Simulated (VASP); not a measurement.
Method: PBE GGA, VASP's PBE PAW potentials (set 64) (plane waves; VASP).

A VASP calculation is set up with these files.

INCAR:
```
LMAXMIX=4
LCHARG=.FALSE.
EDIFFG=-0.03
NSW=60   ! most ionic steps
SIGMA=0.1
IBRION=2
LASPH=.TRUE.
LORBIT=10
MAGMOM=32*0.7 0.0
ISPIN=2   ! spin-polarised
EDIFF=1E-5   ! SCF stop (eV)
ALGO=Fast   ! Davidson, then RMM-DIIS
SYSTEM=Ni32C
LWAVE=.FALSE.
ISYM=0
GGA=PE
ENCUT=400   ! plane-wave cut-off (eV)
LREAL=Auto   ! projection in real space or not
PREC=Normal
NELMIN=4
NELM=100   ! most electronic steps
ISMEAR=1
ISIF=2   ! forces and stress, cell fixed
```

File POSCAR:
```
Ni32C
1
    7.0318931267    -0.0000000000    -0.0000000000
   -0.0000000000     7.0318931267     0.0000000000
    0.0000000000     0.0000000000     7.0318931267
Ni C
32 1
Direct
  0.5004330000   0.0017740000  -0.0017820000
  0.7500920000   0.2533490000   0.0033770000
  0.7468090000  -0.0024950000   0.2461770000
 -0.0005040000  -0.0040070000  -0.0003680000
  0.2512710000   0.2481120000   0.0015020000
  0.5007740000   0.4959430000   0.0005020000
  0.7479480000   0.7492760000  -0.0018450000
  0.2516460000  -0.0005070000   0.2470760000
  0.5003810000   0.2523890000   0.2483500000
  0.7476300000   0.4990450000   0.2537190000
  0.5040570000   0.0014690000   0.5034330000
  0.7529470000   0.2489600000   0.4965250000
  0.7513070000   0.0004930000   0.7488200000
 -0.0023430000   0.4992030000  -0.0002650000
  0.2480330000   0.7482260000  -0.0003610000
  0.0030730000   0.2507350000   0.2481550000
  0.2481080000   0.4996130000   0.2474890000
  0.4974550000   0.7501200000   0.2464820000
 -0.0001400000  -0.0011750000   0.5017700000
  0.2521030000   0.2516290000   0.5016120000
  0.4989230000   0.5014330000   0.4986350000
  0.7506200000   0.7485150000   0.4995320000
  0.2462630000  -0.0021930000   0.7540190000
  0.4977040000   0.2516320000   0.7512820000
  0.7519090000   0.4997880000   0.7508240000
 -0.0036910000   0.7463570000   0.2474340000
 -0.0029670000   0.4965920000   0.4968410000
  0.2504540000   0.7473390000   0.5038530000
  0.0015480000   0.2503500000   0.7517660000
  0.2479880000   0.5036370000   0.7528910000
  0.5019290000   0.7498320000   0.7529160000
  0.0020860000   0.7513660000   0.7535280000
  0.5011390000   0.2488570000   0.5004500000
```

KPOINTS:
```
Automatic mesh
0
Monkhorst-Pack
2 2 2
0 0 0
```

POTCAR, in this order: Ni C (PBE.64 set). Program: vasp_std.

What VASP printed:

**OUTCAR**
```
 ion  position               nearest neighbor table
   1  0.500  0.002  0.998-   3 2.46   5 2.46  24 2.47  31 2.47   8 2.47  23 2.48  18 2.49   7 2.49
                            13 2.49   9 2.49   2 2.49  15 2.52
   2  0.750  0.253  0.003-   6 2.45  14 2.45   9 2.46  10 2.47  16 2.48   3 2.48  25 2.48   1 2.49
                            29 2.50  24 2.51   4 2.52  13 2.52
   3  0.747  0.998  0.246-   1 2.46   7 2.47  18 2.47   2 2.48   4 2.48  11 2.49  26 2.49   9 2.49
                            12 2.50  22 2.50  19 2.53  16 2.53
   4  0.999  0.996  1.000-  32 2.44  23 2.45  15 2.47  26 2.47   7 2.48  13 2.48   3 2.48   8 2.48
                            29 2.50  16 2.50   5 2.51   2 2.52
   5  0.251  0.248  0.002-   8 2.46  16 2.46   1 2.46   9 2.47  24 2.47   6 2.47  17 2.47  23 2.48
                            29 2.48   4 2.51  30 2.51  14 2.51
   6  0.501  0.496  0.001-   9 2.44   2 2.45  24 2.45   5 2.47  17 2.48  10 2.49  18 2.49  30 2.49
                             7 2.49  25 2.49  31 2.49  15 2.51
   7  0.748  0.749  0.998-  31 2.44   3 2.47  25 2.47  26 2.47   4 2.48  18 2.48  32 2.48  14 2.49
                             1 2.49   6 2.49  13 2.49  10 2.52
   8  0.252  0.999  0.247-   5 2.46  18 2.46   1 2.47  15 2.48   4 2.48  16 2.49   9 2.49  19 2.52
                            20 2.52  26 2.53  11 2.53  28 2.53
   9  0.500  0.252  0.248-  33 1.77   6 2.44  10 2.46   2 2.46   5 2.47  21 2.48  17 2.48   1 2.49
                            12 2.49   3 2.49  20 2.49   8 2.49  11 2.52
  10  0.748  0.499  0.254-  27 2.45  12 2.45  21 2.45   9 2.46  22 2.46   2 2.47  26 2.47   6 2.49
                            18 2.49  16 2.51  14 2.51   7 2.52
  11  0.504  0.001  0.503-  33 1.74  13 2.45  12 2.47  24 2.48  22 2.48   3 2.49  31 2.49  20 2.50
                             9 2.52  28 2.52  18 2.53  23 2.53   8 2.53
  12  0.753  0.249  0.497-  33 1.77  27 2.45  10 2.45  11 2.47  19 2.47  16 2.48  13 2.49   9 2.49
                             3 2.50  29 2.51  25 2.51  21 2.52  24 2.54
...
```

### OSZICAR
```
...
RMM:   7    -0.183884789885E+03    0.42696E-02   -0.58489E-03  3288   0.322E-01    0.475E-01
RMM:   8    -0.183885199515E+03   -0.40963E-03   -0.34182E-03  3280   0.236E-01    0.584E-01
RMM:   9    -0.183884590119E+03    0.60940E-03   -0.16308E-03  3280   0.172E-01    0.444E-01
RMM:  10    -0.183884003192E+03    0.58693E-03   -0.62108E-04  3280   0.106E-01    0.112E-01
RMM:  11    -0.183884043363E+03   -0.40171E-04   -0.19000E-04  3318   0.522E-02    0.148E-01
RMM:  12    -0.183884009472E+03    0.33891E-04   -0.98943E-05  3275   0.419E-02    0.102E-01
RMM:  13    -0.183883978319E+03    0.31153E-04   -0.50427E-05  2913   0.298E-02    0.352E-02
RMM:  14    -0.183883987943E+03   -0.96243E-05   -0.24008E-05  1847   0.189E-02
   3 F= -.18388399E+03 E0= -.18388464E+03  d E =-.653349E+00  mag=    18.0000
       N       E                     dE             d eps       ncg     rms          rms(c)
DAV:   1    -0.183921402795E+03   -0.37424E-01   -0.22994E+01  3295   0.108E+01    0.119E+00
RMM:   2    -0.184048773994E+03   -0.12737E+00   -0.37019E-01  3280   0.292E+00    0.572E+00
RMM:   3    -0.183956361245E+03    0.92413E-01   -0.96967E-02  3280   0.128E+00    0.101E+00
RMM:   4    -0.183965141426E+03   -0.87802E-02   -0.28698E-02  3280   0.662E-01    0.163E+00
RMM:   5    -0.183958154771E+03    0.69867E-02   -0.12772E-02  3292   0.490E-01    0.650E-01
RMM:   6    -0.183957966127E+03    0.18864E-03   -0.44711E-03  3281   0.262E-01    0.563E-01
RMM:   7    -0.183958390166E+03   -0.42404E-03   -0.31753E-03  3280   0.231E-01    0.804E-01
RMM:   8    -0.183956551266E+03    0.18389E-02   -0.25051E-03  3280   0.213E-01    0.307E-01
RMM:   9    -0.183957347472E+03   -0.79621E-03   -0.14534E-03  3280   0.150E-01    0.569E-01
RMM:  10    -0.183956353324E+03    0.99415E-03   -0.77115E-04  3280   0.124E-01    0.154E-01
RMM:  11    -0.183956293187E+03    0.60137E-04   -0.14128E-04  3280   0.466E-02    0.769E-02
RMM:  12    -0.183956301791E+03   -0.86048E-05   -0.55230E-05  3080   0.286E-02
   4 F= -.18395630E+03 E0= -.18395771E+03  d E =-.723138E-01  mag=    18.0000
       N       E                     dE             d eps       ncg     rms          rms(c)
DAV:   1    -0.183958637240E+03   -0.23441E-02   -0.35396E+00  3325   0.424E+00    0.459E-01
RMM:   2    -0.183976116712E+03   -0.17479E-01   -0.53457E-02  3280   0.112E+00    0.206E+00
RMM:   3    -0.183963971851E+03    0.12145E-01   -0.13737E-02  3280   0.478E-01    0.395E-01
RMM:   4    -0.183965236455E+03   -0.12646E-02   -0.40795E-03  3280   0.250E-01    0.610E-01
RMM:   5    -0.183964249666E+03    0.98679E-03   -0.17933E-03  3292   0.184E-01    0.260E-01
RMM:   6    -0.183964198680E+03    0.50987E-04   -0.65752E-04  3281   0.100E-01    0.210E-01
RMM:   7    -0.183964105601E+03    0.93079E-04   -0.41850E-04  3280   0.856E-02    0.223E-01
RMM:   8    -0.183964032279E+03    0.73323E-04   -0.32373E-04  3280   0.747E-02    0.160E-01
RMM:   9    -0.183964003242E+03    0.29037E-04   -0.12588E-04  3272   0.482E-02    0.119E-01
RMM:  10    -0.183963959559E+03    0.43683E-04   -0.42815E-05  2716   0.285E-02    0.319E-02
RMM:  11    -0.183963959369E+03    0.19040E-06   -0.11610E-05  1743   0.133E-02
   5 F= -.18396396E+03 E0= -.18396575E+03  d E =-.799714E-01  mag=    18.0000
       N       E                     dE             d eps       ncg     rms          rms(c)
DAV:   1    -0.183963983233E+03   -0.23674E-04   -0.11934E-01  3360   0.779E-01    0.863E-02
RMM:   2    -0.183964595794E+03   -0.61256E-03   -0.18134E-03  3280   0.205E-01    0.385E-01
RMM:   3    -0.183964166200E+03    0.42959E-03   -0.49324E-04  3280   0.907E-02    0.793E-02
RMM:   4    -0.183964206593E+03   -0.40392E-04   -0.14531E-04  3280   0.472E-02    0.114E-01
RMM:   5    -0.183964173978E+03    0.32615E-04   -0.62147E-05  3190   0.342E-02    0.523E-02
RMM:   6    -0.183964170167E+03    0.38106E-05   -0.24215E-05  1736   0.192E-02
   6 F= -.18396417E+03 E0= -.18396603E+03  d E =-.801822E-01  mag=    18.0000
       N       E                     dE             d eps       ncg     rms          rms(c)
DAV:   1    -0.183967188926E+03   -0.30149E-02   -0.33966E+00  3280   0.419E+00    0.440E-01
RMM:   2    -0.183978224498E+03   -0.11036E-01   -0.47580E-02  3280   0.103E+00    0.153E+00
RMM:   3    -0.183972358933E+03    0.58656E-02   -0.11338E-02  3280   0.410E-01    0.348E-01
RMM:   4    -0.183973248012E+03   -0.88908E-03   -0.32868E-03  3280   0.221E-01    0.496E-01
RMM:   5    -0.183972644864E+03    0.60315E-03   -0.16816E-03  3283   0.173E-01    0.280E-01
RMM:   6    -0.183972881645E+03   -0.23678E-03   -0.90246E-04  3280   0.116E-01    0.354E-01
RMM:   7    -0.183972399286E+03    0.48236E-03   -0.67422E-04  3280   0.108E-01    0.144E-01
RMM:   8    -0.183972456013E+03   -0.56727E-04   -0.34855E-04  3280   0.744E-02    0.192E-01
RMM:   9    -0.183972389012E+03    0.67001E-04   -0.16962E-04  3280   0.559E-02    0.122E-01
RMM:  10    -0.183972335662E+03    0.53350E-04   -0.59166E-05  3018   0.333E-02    0.249E-02
RMM:  11    -0.183972338404E+03   -0.27415E-05   -0.11862E-05  1772   0.130E-02
   7 F= -.18397234E+03 E0= -.18397406E+03  d E =-.816824E-02  mag=    18.0000
       N       E                     dE             d eps       ncg     rms          rms(c)
DAV:   1    -0.183972400951E+03   -0.65288E-04   -0.63819E-02  3360   0.577E-01    0.635E-02
RMM:   2    -0.183972642313E+03   -0.24136E-03   -0.92863E-04  3280   0.143E-01    0.234E-01
RMM:   3    -0.183972500880E+03    0.14143E-03   -0.23723E-04  3280   0.603E-02    0.528E-02
RMM:   4    -0.183972524748E+03   -0.23868E-04   -0.70283E-05  3262   0.325E-02    0.874E-02
RMM:   5    -0.183972504825E+03    0.19922E-04   -0.36205E-05  2405   0.254E-02    0.339E-02
RMM:   6    -0.183972511683E+03   -0.68579E-05   -0.20604E-05  1762   0.180E-02
   8 F= -.18397251E+03 E0= -.18397426E+03  d E =-.834152E-02  mag=    18.0000
       N       E                     dE             d eps       ncg     rms          rms(c)
DAV:   1    -0.183973481705E+03   -0.97688E-03   -0.13099E+00  3280   0.260E+00    0.266E-01
RMM:   2    -0.183976232224E+03   -0.27505E-02   -0.16200E-02  3280   0.605E-01    0.629E-01
RMM:   3    -0.183975659577E+03    0.57265E-03   -0.37320E-03  3280   0.235E-01    0.335E-01
RMM:   4    -0.183975718483E+03   -0.58907E-04   -0.11529E-03  3280   0.140E-01    0.282E-01
RMM:   5    -0.183975513772E+03    0.20471E-03   -0.50458E-04  3289   0.934E-02    0.123E-01
RMM:   6    -0.183975611057E+03   -0.97285E-04   -0.30473E-04  3280   0.683E-02    0.212E-01
RMM:   7    -0.183975466715E+03    0.14434E-03   -0.21546E-04  3280   0.615E-02    0.109E-01
RMM:   8    -0.183975444361E+03    0.22354E-04   -0.10854E-04  3280   0.422E-02    0.716E-02
RMM:   9    -0.183975443439E+03    0.92201E-06   -0.40824E-05  2594   0.268E-02
   9 F= -.18397544E+03 E0= -.18397705E+03  d E =-.293176E-02  mag=    18.0000
       N       E                     dE             d eps       ncg     rms          rms(c)
DAV:   1    -0.183975483872E+03   -0.39511E-04   -0.35401E-02  3360   0.434E-01    0.485E-02
RMM:   2    -0.183975593851E+03   -0.10998E-03   -0.47756E-04  3280   0.102E-01    0.150E-01
RMM:   3    -0.183975542678E+03    0.51173E-04   -0.12956E-04  3278   0.453E-02    0.528E-02
RMM:   4    -0.183975552657E+03   -0.99793E-05   -0.41024E-05  2903   0.259E-02
  10 F= -.18397555E+03 E0= -.18397715E+03  d E =-.304097E-02  mag=    18.0000
       N       E                     dE             d eps       ncg     rms          rms(c)
DAV:   1    -0.183976033718E+03   -0.49104E-03   -0.28711E-01  3280   0.120E+00    0.127E-01
RMM:   2    -0.183976791996E+03   -0.75828E-03   -0.32159E-03  3280   0.276E-01    0.392E-01
RMM:   3    -0.183976419421E+03    0.37257E-03   -0.78820E-04  3280   0.115E-01    0.123E-01
RMM:   4    -0.183976455832E+03   -0.36411E-04   -0.22371E-04  3280   0.623E-02    0.127E-01
RMM:   5    -0.183976412472E+03    0.43361E-04   -0.98231E-05  3237   0.423E-02    0.544E-02
RMM:   6    -0.183976416902E+03   -0.44302E-05   -0.50095E-05  3129   0.278E-02
  11 F= -.18397642E+03 E0= -.18397803E+03  d E =-.864245E-03  mag=    18.0000
```

File OUTCAR:
```
------------------------ aborting loop because EDIFF is reached ----------------------------------------
  FORCE on cell =-STRESS in cart. coord.  units (eV):
  Direction    XX          YY          ZZ          XY          YZ          ZX
  --------------------------------------------------------------------------------------
  Total        8.9838795      8.9798753      8.9888574     -0.0270237     -0.0173959      0.0136739
  in kB       41.3959371     41.3774864     41.4188742     -0.1245196     -0.0801567      0.0630067
  external PRESSURE =      41.3974325 kB  Pullay stress =       0.0000000 kB
  volume of cell :      347.71
      direct lattice vectors                 reciprocal lattice vectors
     7.031893127  0.000000000  0.000000000     0.142209215  0.000000000  0.000000000
     0.000000000  7.031893127  0.000000000     0.000000000  0.142209215  0.000000000
     0.000000000  0.000000000  7.031893127     0.000000000  0.000000000  0.142209215
 POSITION                                       TOTAL-FORCE (eV/Angst)
 -----------------------------------------------------------------------------------
      3.51544      7.00665      7.03086        -0.005850     -0.007770      0.001179
      5.29698      1.75600      0.00193        -0.001257     -0.002098      0.000551
      5.29616      7.00110      1.73190         0.003663      0.004543      0.006861
      7.03017      7.02161      0.00259        -0.000240      0.022291     -0.006697
      1.73230      1.75473      0.00068         0.000271      0.000980     -0.001379
      3.51447      3.53757      0.00110         0.007088     -0.000476     -0.004566
      5.27596      5.27057      7.03098        -0.002525      0.008966      0.008027
      1.73287      7.00030      1.73340        -0.005175      0.016109      0.002763
      3.51233      1.75377      1.67088         0.005591      0.005037      0.007382
      5.29538      3.53842      1.73498         0.009205     -0.001524     -0.008360
      3.51496      6.94087      3.51903         0.003665     -0.011794     -0.006087
      5.36423      1.75376      3.51471        -0.010951     -0.000876      0.008621
      5.30232      7.00613      5.30065        -0.018182     -0.008509     -0.002442
      7.02900      3.51809      0.00182         0.007882     -0.015013     -0.016175
      1.75189      5.27200      0.00039         0.013634     -0.003545      0.003461
      0.00033      1.75298      1.73494        -0.002239      0.010460     -0.003026
      1.72904      3.53820      1.73186         0.004590     -0.001306      0.005654
      3.51392      5.27174      1.73417        -0.000455     -0.005100      0.002535
      0.00089      7.00347      3.51467        -0.007667      0.009457      0.009670
      1.67120      1.75389      3.51947        -0.011319      0.003492     -0.009518
      3.51274      3.60320      3.51733         0.002080     -0.020040      0.002956
      5.29619      5.27248      3.51709         0.002935     -0.005710     -0.005003
      1.73060      7.00176      5.30254         0.004919      0.005130     -0.009989
      3.51551      1.75788      5.36445        -0.004700     -0.013868      0.007131
      5.30107      3.53587      5.29662        -0.004580      0.008303      0.020438
      7.02926      5.27041      1.75359         0.008130      0.005808      0.017188
      0.00031      3.53697      3.51569        -0.001985      0.004571     -0.000847
      1.73253      5.27099      3.51738         0.004521      0.002468     -0.003775
      0.00050      1.75444      5.29917        -0.008691      0.001960     -0.004725
      1.72917      3.54008      5.30288         0.005186     -0.016413     -0.007393
      3.51578      5.27161      5.29908        -0.000829     -0.001708     -0.003145
      7.02974      5.27158      5.27857         0.008781      0.001557     -0.011473
      3.51773      1.75584      3.51757        -0.005497      0.004621      0.000186
 -----------------------------------------------------------------------------------
    total drift:                                0.058790      0.009735      0.001160
  FREE ENERGIE OF THE ION-ELECTRON SYSTEM (eV)
  ---------------------------------------------------
  free  energy   TOTEN  =      -183.9764169018 eV

  energy  without entropy=     -183.9812503826  energy(sigma->0) =     -183.97802806

 total charge

# of ion       s       p       d       tot
------------------------------------------
    1        0.505   0.510   8.322   9.338
    2        0.505   0.510   8.322   9.337
    3        0.494   0.495   8.328   9.317
    4        0.508   0.519   8.321   9.349
    5        0.505   0.510   8.323   9.338
    6        0.505   0.510   8.321   9.336
    7        0.508   0.519   8.322   9.349
    8        0.495   0.495   8.328   9.318
    9        0.503   0.584   8.403   9.490
   10        0.494   0.494   8.327   9.315
   11        0.502   0.584   8.401   9.488
   12        0.503   0.584   8.404   9.491
   13        0.494   0.494   8.327   9.316
   14        0.508   0.519   8.321   9.348
   15        0.509   0.519   8.323   9.351
   16        0.505   0.510   8.321   9.336
   17        0.494   0.494   8.328   9.317
   18        0.505   0.510   8.321   9.337
   19        0.505   0.510   8.321   9.337
   20        0.502   0.584   8.403   9.489
   21        0.502   0.584   8.403   9.489
   22        0.505   0.510   8.321   9.337
   23        0.495   0.495   8.328   9.318
   24        0.503   0.584   8.404   9.490
   25        0.494   0.494   8.326   9.314
   26        0.508   0.519   8.321   9.348
   27        0.505   0.510   8.320   9.335
   28        0.506   0.511   8.323   9.339
   29        0.505   0.510   8.321   9.336
   30        0.495   0.495   8.327   9.317
   31        0.505   0.510   8.321   9.336
   32        0.508   0.519   8.320   9.348
   33        0.900   1.555   0.000   2.455
--------------------------------------------------
tot         16.985  18.251 266.824 302.059

 magnetization (x)

# of ion       s       p       d       tot
------------------------------------------
    1       -0.003  -0.021   0.655   0.631
    2       -0.003  -0.021   0.656   0.631
    3       -0.004  -0.019   0.658   0.635
    4       -0.004  -0.024   0.697   0.669
    5       -0.003  -0.021   0.654   0.630
    6       -0.003  -0.021   0.656   0.631
    7       -0.004  -0.024   0.697   0.669
    8       -0.004  -0.019   0.658   0.635
    9       -0.004  -0.018   0.292   0.270
   10       -0.004  -0.019   0.659   0.636
   11       -0.004  -0.018   0.292   0.271
...
```
(Selected blocks of OUTCAR.)

CONTCAR:
```
Ni32C
   1.00000000000000
     7.0318931267000000    0.0000000000000000    0.0000000000000000
     0.0000000000000000    7.0318931267000000    0.0000000000000000
     0.0000000000000000    0.0000000000000000    7.0318931267000000
  Ni              C
    32     1
Direct
     0.4999283684630523    0.9964106286830030    0.9998525074438517
     0.7532794515771308    0.2497200545150143    0.0002747041321901
     0.7531622852986832    0.9956207605650722    0.2462916603394827
     0.9997551813777652    0.9985370910590342    0.0003689434065793
     0.2463495390322646    0.2495390632481745    0.0000966420579414
     0.4997899470443113    0.5030754112661433    0.0001564758877741
     0.7502902577000736    0.7495237143029728    0.9998708146060776
     0.2464298903257998    0.9955073585677360    0.2465060821890834
     0.4994856292587738    0.2494027832657361    0.2376151379153619
     0.7530517159033376    0.5031966405871232    0.2467306374661041
     0.4998590664724986    0.9870561790597076    0.5004379353415828
     0.7628436067280905    0.2494002638800496    0.4998238550683539
     0.7540388368021201    0.9963369398182249    0.7538007007205930
     0.9995879493392794    0.5003052974730359    0.0002587950290364
     0.2491344150038244    0.7497263335099336    0.0000548216274720
     0.0000466136823928    0.2492894585609644    0.2467239209138029
     0.2458847693483997    0.5031649694399530    0.2462869804146428
     0.4997112876946968    0.7496902126437820    0.2466145273568811
     0.0001262107649248    0.9959585518181822    0.4998182347632795
     0.2376599823447537    0.2494194914386230    0.5005012339496145
     0.4995442166095194    0.5124079658325493    0.5001974453141816
     0.7531674271014409    0.7497950948537150    0.5001625367397744
     0.2461075928432487    0.9957153224540729    0.7540704628736791
     0.4999381612272165    0.2499867011925408    0.7628747835282212
     0.7538608894700449    0.5028334125455379    0.7532279432493754
     0.9996248421751169    0.7495006608996166    0.2493764355711874
     0.0000446199682620    0.5029895918532020    0.4999629723389454
     0.2463823946801139    0.7495833039472138    0.5002031683387379
     0.0000716871923695    0.2494973073320383    0.7535909436684779
     0.2459032422026993    0.5034313227684137    0.7541179405017492
     0.4999768571392726    0.7496708281500608    0.7535782854443791
     0.9996937852052085    0.7496674009366198    0.7506610835392353
     0.5002542800232993    0.2496968835319350    0.5002303882623669
```

Only the atoms were relaxed and the cell was held fixed, so the stress was not relaxed away. At this cut-off it also carries a Pulay error. The 2×2×2 mesh is coarse for a metal: the total moment stays at exactly 18 μB because so few k-points sample the Fermi surface, and a denser mesh would in general give a non-integer moment.

The cell is a supercell with a defect, built from ferromagnetic Ni (fcc): a C atom in an octahedral interstitial site, relaxed as an end point of a hop between interstitial sites.
